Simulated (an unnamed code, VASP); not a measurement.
## VTeSe (1T-VSeTe bilayer, like faces together): VASP beside the unnamed code

Wanted: the spread between two codes on one cell, functional and k mesh. Of the first pair: The structure shown is the start of the unnamed-code relaxation below; VASP solves that cell, so the two are compared at the walk's first step.

Program: the unnamed code. Level of theory: plane waves, with VASP 6.6.1 beside it; LDA. Results are calculated unless marked as measured.

### 1. The structure

The cell holds 6 atoms: 2 Te, 2 V and 2 Se. Cell: a = 3.465 Å, b = 3.465 Å, c = 51.564 Å, α = 90.0°, β = 90.0°, γ = 120.0°. Vacuum lies along c.

Structure file:

```cif
data_structure
_symmetry_space_group_name_H-M 'P 1'
_symmetry_Int_Tables_number 1
_cell_length_a 3.4650
_cell_length_b 3.4650
_cell_length_c 51.5641
_cell_angle_alpha 90.000
_cell_angle_beta 90.000
_cell_angle_gamma 120.000
_cell_volume 536.15
loop_
_atom_site_label
_atom_site_type_symbol
_atom_site_fract_x
_atom_site_fract_y
_atom_site_fract_z
_atom_site_occupancy
Te1 Te 0.66667 0.33333 0.40047 1
Te2 Te 0.00000 0.00000 0.59953 1
V3 V 0.00000 0.00000 0.43782 1
V4 V 0.33333 0.66667 0.56218 1
Se5 Se 0.33333 0.66667 0.46994 1
Se6 Se 0.66667 0.33333 0.53006 1
```

### 2. The unnamed code: relaxation, LDA

The unnamed code runs on its default PAW (the set named soft_2) files.

The two programs are compared at the cell with which this relaxation starts, whose forces are those of its first step.

input.yaml reads:

```yaml
crystal:
  lattice:
    - [3.465, 0.0, 0.0]
    - [-1.7325, 3.0007780241, 0.0]
    - [0.0, 0.0, 51.5640912129]
  atoms:
    - { symbol: Te, position: [0.6666666667, 0.3333333333, 0.4004724899] }
    - { symbol: V, position: [0.0, 0.0, 0.4378249607], spin: 1.0 }
    - { symbol: Se, position: [0.3333333333, 0.6666666667, 0.4699403216] }
    - { symbol: Te, position: [0.0, 0.0, 0.5995275101] }
    - { symbol: V, position: [0.3333333333, 0.6666666667, 0.5621750393], spin: 1.0 }
    - { symbol: Se, position: [0.6666666667, 0.3333333333, 0.5300596784] }
  periodic: [true, true, false]
magnetization:
  spin_polarized: true
kpoints:
  mp_grid: { grid: [12, 12, 1] }
hamiltonian:
  xc: lda
scf:
  occupations: { method: fermi_dirac, width: 0.05 }
  convergence: { dr2_threshold: 1.0e-09 }
relax:
  f_tol: 0.004
  max_steps: 90
  cell: {}
output:
  write_potential: true
  write_density: true
  volumetric_format: npy
```

Run with:

```console
> dft run input.yaml --threads 4 --pin off --max-ram 6144MiB --backend cpu --events-out ev --progress --plain --runs-dir out
```

Numbers of over 12 decimals in the logs are rounded to 6 here.

The log of the run:

```text
Warning: relax.cell: scf.convergence.dr2_threshold = 1e-9 eV is looser than the 1.46115734956e-10 eV advised for a relaxation that steers and ends on the stress (1e-10 eV for each atom of the cell: 6, times the square of relax.cell.stress_2d_tol = 0.05 N/m over 20.3 Å (the atoms' height at the walk's start and 5 Å past either face), 2.467e-2 GPa, over a crystal's default 0.05). What an SCF threshold leaves in a stress goes as its square root, and in the free energy as the threshold itself, and one threshold admits the most on a small cell: [figures from the program's tests cut] Set scf.convergence.dr2_threshold to 1.46115734956e-10 eV or tighter. [rest of the remark cut]
Engine: dft, x86_64-unknown-linux-gnu
Pseudopotentials: kind: paw
Pseudopotential: Te, paw, valence charge 16, recommended cutoff 420 eV (normal), Te.paw
Pseudopotential: V, paw, valence charge 13, recommended cutoff 420 eV (normal), V.paw
Pseudopotential: Se, paw, valence charge 16, recommended cutoff 420 eV (normal), Se.paw
Functional definition: SPW92
  exchange = slater_x
  correlation = pw_c
Crystal: 6 atoms, lattice volume = 536.148 Å³
Basis set: ecut = 420 eV, 10427 PW (Γ)
Bands: 56, of which v1, the nominal top of the filled ones, is band 45 counted from 1 (44 counted from 0)
Symmetry: 6 space group operations
Space group: P3m1 (ITA 156), of the structure as read, at distance tolerance 8.1e-5 Å
Magnetic group: BNS 156.49 (UNI 1279), of the structure as read, at distance tolerance 8.1e-5 Å
k-points: 19 of 144 (time reversal used)
Non-local potential: Te, projectors of the file, l = 0: 2, l = 1: 2, l = 2: 2, l = 3: 2
Non-local potential: V, projectors of the file, l = 0: 3, l = 1: 2, l = 2: 3, l = 3: 1
Non-local potential: Se, projectors of the file, l = 0: 2, l = 1: 2, l = 2: 3, l = 3: 1
PAW form: soft (Blöchl's): semilocal exchange-correlation on the pseudo side does not see the compensation charge
PAW frozen core: Te, regenerated for the run's functional, and the local potential with it (the file was generated under x = pbe(κ = 0.804, μ = 0.219515), c = pbe(β = 0.066725))
PAW frozen core: V, regenerated for the run's functional, and the local potential with it (the file was generated under x = pbe(κ = 0.804, μ = 0.219515), c = pbe(β = 0.066725))
PAW frozen core: Se, regenerated for the run's functional, and the local potential with it (the file was generated under x = pbe(κ = 0.804, μ = 0.219515), c = pbe(β = 0.066725))
PAW one-centre angular grid: Te, 590 points (default); XC on 64 Gauss nodes
PAW one-centre angular grid: V, 590 points (default); XC on 64 Gauss nodes
PAW one-centre angular grid: Se, 590 points (default); XC on 64 Gauss nodes
Initial density: superposition of atomic densities (neutral atoms: chi_scale 0, normalization atom)
Starting moments: Σ|m| = 2 μB on 2 of 6 sites
Initial wavefunctions: pseudopotential atomic-orbital guess
Functional: x = slater, c = lda
SCF iter   1: F=—  HF=-30144.854703 eV  |F-HF|=—  |Δ(HF+E_count)|=         —  Δρ=1.10e-2 (↑1.10e-2 ↓8.36e-3)  dr2=4.94e0  dr2_m=5.10e-2  M=1.516 μB ∫|m|=1.964 μB  β_m=0.30  ethr=3.10e-3  ⟨swp⟩=17.2  Hψ=13257  notcnv=0  defer=4
Mixer restart at iter 1: flushing history
preconditioner: auto → LDOS  [metal: Δε(μ)=0.050 eV  Ē_g=7.223 eV  σ=0.050 eV  W_gap=0.24  n_scr=32 (ndim 8)  ℏωp=9.4 eV  f_vac=0.719  D(μ)=3.18/eV (n_scr^D=16)]
spin=Collinear: LDOS preconditioning applied to the charge; magnetization (m = ρ↑ − ρ↓) channel mixes plain (no charge-response kernel on spin).
SCF iter   2: F=—  HF=-30143.967075 eV  |F-HF|=—  |Δ(HF+E_count)|=   8.88e-1  Δρ=6.12e-3 (↑6.12e-3 ↓4.96e-3)  dr2=9.99e-1  dr2_m=2.07e-2  M=1.540 μB ∫|m|=1.981 μB  β_m=0.41  ethr=3.10e-3  ⟨swp⟩=3.3  Hψ=3540  notcnv=0  defer=75
SCF iter   3: F=—  HF=-30143.835668 eV  |F-HF|=—  |Δ(HF+E_count)|=   1.31e-1  Δρ=2.11e-3 (↑2.11e-3 ↓1.96e-3)  dr2=6.15e-2  dr2_m=3.80e-3  M=1.540 μB ∫|m|=1.979 μB  β_m=0.56  ethr=1.11e-3  ⟨swp⟩=3.0  Hψ=3667  notcnv=0  defer=75
SCF iter   4: F=—  HF=-30143.870668 eV  |F-HF|=—  |Δ(HF+E_count)|=         —  Δρ=1.43e-3 (↑1.43e-3 ↓1.15e-3)  dr2=3.34e-3  dr2_m=7.15e-3  M=1.433 μB ∫|m|=1.827 μB  β_m=0.56  ethr=6.83e-5  ⟨swp⟩=3.5  Hψ=4594  notcnv=0  defer=74
[...]
the starting moments were not kept: the SCF closed with an absolute magnetisation of 5.1e-6 μB, where they sum to 2 μB in size (2 sites). That is at most 0.1 of that sum. Measured as dr2_m measures the in/out step, that magnetisation stands 1.2e-11 eV from none, at or under the dr2_threshold of 1.0e-9 eV: it is no larger than a step whose dr2_m would equal this threshold.
SCF 9 converged in 6 iterations: F = -30144.786297 eV  dr2 = 3.44e-10
relax step   9: F+E_penalty+E_count = -30144.78629690 eV  Δ(F+E_penalty+E_count) = +1.908e-3 eV  max|allowed force component| = 2.162e-4 eV/Å  Δτ_max = 0.0000 Å  P = -0.014 N/m  Ω = 504.288 Å³  fix = [c, alpha, beta]  reactions: c -0.000 N/m  stress off target by 1.39e-2 N/m on what of the cell is left free  SCF on the basis re-selected at this cell (its energy is not comparable with the rows above)  (6 SCF iters)
basis re-selected at this cell: Δ(F+E_penalty+E_count) = +1.908e-3 eV, ΔP = -0.012 N/m vs the last step (what re-selecting the basis moved, of the pressure what is left beyond the Pulay correction that the steps carried, after the strain that the cell walked since its last selection, with what the two solves' SCF thresholds leave and, on support functions, any second-order correction that the steps lacked; it is no m [...]
WARN: The output density's exchange-correlation potential varies sharply where the density is thin. Do not read a vacuum level from v_tot or v_xc, or from such a field of the output density. On a cell that repeats whose density bears no net charge and no dipole along the vacuum's axis use v_es (v_loc + v_h of the components); under efield.dipole_correction with no amplitude use v_es + v_field, which holds any externa [...]
SCF converged after 6 iterations
Magnetization: 0.0000 μB (45.0000 up, 45.0000 down)
Absolute magnetization: 0.0000 μB (∫|ρ↑−ρ↓|, with the PAW one-centre terms)
Spin contamination: 0.0000 ħ² per cell (⟨S²⟩ above its minimum at these occupations)
Per-site moments (μB) at R_I (Å): [(-2.0013133093020908e-7, 1.091912), (3.487993874513181e-6, 1.003646), (-5.2772586587476104e-8, 1.003646), (-1.9601162510054673e-8, 1.091313), (1.7299232525630087e-7, 1.004695), (-4.479505290100765e-8, 1.004695)]
Free energy (F): -30144.786297 eV
Harris-Foulkes:  -30144.786297 eV  (|F-HF|=9.20e-10)
Internal energy: -30144.742884 eV  (E = F + TS)
E sigma→0 (E₀):  -30144.764591 eV
Entropy (-TS):   -0.043413 eV (-7.235 meV/atom)
Fermi energy:    -4.678538 eV
--- Per-component energies (eV) ---
  E_band       = -2998.529574
  E_kinetic    = 1280.783405
  E_local      = -684608.662409  (includes V_loc(G=0)·N_el)
  E_nonlocal   = -1867.274870
  E_hartree    = 341837.575168
  E_xc         = -716.882083
  E_vxc        = -740.774123  (∫ρ·V_xc dr)
  E_paw        = -14798.833718  (= ΣΔE_a)
  E_vpaw       = -737.747647  (= ΣTr[D̂ρ^β])
  E_aug_tail   = -0.001059  (compensation charges beyond the density's cutoff)
  E_ewald      = 328722.068336
  E_core_change = 6.484347  (= ΣΔE_core)
  E_smearing   = -0.043413  (= −TS)
  E_closure    = -0.000000  (closes the sum)
  Σ components = -30144.786297   (vs F -30144.786297, Δ=0.00e0)
--- Forces (eV/Å), atoms counted from 1 ---
  atom   1  Te     0.00000000     0.00000000     0.00008025
  atom   2  V     -0.00000000    -0.00000000     0.00025364
  atom   3  Se     0.00000000    -0.00000000     0.00012301
  atom   4  Te     0.00000000     0.00000000    -0.00014212
  atom   5  V      0.00000000    -0.00000000    -0.00008335
  atom   6  Se     0.00000000    -0.00000000    -0.00000662
  max |Σ_I F_I| component: 2.25e-4 eV/Å
--- 2D stress c σ (N/m, compression-positive) ---
       -0.013929      -0.000000      -0.000000
        0.000000      -0.013929      -0.000000
       -0.000000      -0.000000      -0.000000
  P = ½ c Tr σ = -0.0139 N/m
--- Band table (eV; the first three rows and the last of 38) ---
  k-point 0 ↑: bands = [... 41 lower, -4.7350, -4.7350, -4.7156, -4.7156, -3.8376, -3.1413, -3.1413, -2.9826, ... 7 higher]
  k-point 1 ↑: bands = [... 41 lower, -5.0021, -4.8742, -4.8471, -4.8090, -4.2242, -3.3253, -3.1061, -3.0397, ... 7 higher]
  k-point 2 ↑: bands = [... 41 lower, -5.9475, -5.1428, -5.1056, -4.8588, -4.5694, -3.6821, -3.2659, -3.1329, ... 7 higher]
  k-point 18 ↓: bands = [... 41 lower, -7.1689, -7.1524, -7.1452, -4.0515, -4.0279, -3.8729, -3.8475, -3.8263, ... 7 higher]
  the weakly bound empty levels are not read free of the cell's end (no_gap_told)
--- Relaxed structure (8 steps of the walk, 7 accepted, 1 SCFs on fresh bases) ---
  F+E_penalty+E_count = -30144.78629690 eV   max|allowed force component| = 2.162e-4 eV/Å   (the final SCF, on the basis selected at the relaxed cell)
  cell:  # Å, volume = 504.2885 Å³
    - [3.360474, 0, 0]
    - [-1.680237, 2.910256, 0]
    - [0, 0, 51.5640912129]
  atoms:
    - { symbol: Te, position: [0.666667, 0.333333, 0.408577] }
    - { symbol: V, position: [6.250210614568886e-18, 0, 0.443500] }
    - { symbol: Se, position: [0.333333, 0.666667, 0.471973] }
    - { symbol: Te, position: [-8.927261414190673e-18, 0, 0.591422] }
    - { symbol: V, position: [0.333333, 0.666667, 0.556542] }
    - { symbol: Se, position: [0.666667, 0.333333, 0.527986] }
```

Wall time 3.8 min (4 threads of Intel Xeon Platinum 8488C (Sapphire Rapids), shared host); peak memory 1.8 GiB.

The column dr2 measures how far the density is from self-consistency, as an energy; F and HF (Harris–Foulkes) agree once it is small.

(Continued in part 2 of 2.)

[Lines on the potential files, build, host, timing and source positions are cut from VASP's logs without a mark.]

[Logs are printed without paths, hosts, clocks, repeated set-up lines and the standing remarks that a program may print on its own settings, such as how far it seeks lower states.]

[Hosts, paths, dates, database ids (printed as entryN), source tags and the programs' standing remarks are cut or masked in the printed files.]

[VASP runs that did not converge can be left out without a line of their own.]
